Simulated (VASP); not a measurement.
Input:

```xyz
2
Lattice="1.5440 -2.6742 0.0000 1.5440 2.6742 0.0000 0.0000 0.0000 4.9584" Properties=species:S:1:pos:R:3 pbc="T T T"
Tl     1.5440     0.8914     1.2396
Tl     1.5440    -0.8914     3.7188
```

Computed with PBEsol GGA, VASP's PBE PAW potentials (set 64) (plane waves; VASP 6.6.1). Run with 500 eV cut-off, 14×14×8 Γ-centred mesh, first-order Methfessel-Paxton smearing of 0.10 eV, potentials Tl_d.

Task: The ions, cell shape and volume at an external pressure of 30.0 GPa are relaxed. What does this cell relax into?

Result: 
```xyz
2
Lattice="1.5307 -2.6512 0.0000 1.5307 2.6512 0.0000 0.0000 0.0000 5.0514" Properties=species:S:1:pos:R:3 pbc="T T T"
Tl     1.5307     0.8837     1.2628
Tl     1.5307    -0.8837     3.7885
```
Space group P6_3/mmc (194), at a tolerance of 0.03 Å.

Task: How do energy and volume change from the first to the last step?

Result: The energy (σ→0) changes by -7.2 meV/atom and the volume by +0.1 %, in 6 ionic steps.

The compound is Tl in the hcp structure. This run relaxes it under an external pressure of 30 GPa. Symmetry was kept, so distortions that lower it aren't found.
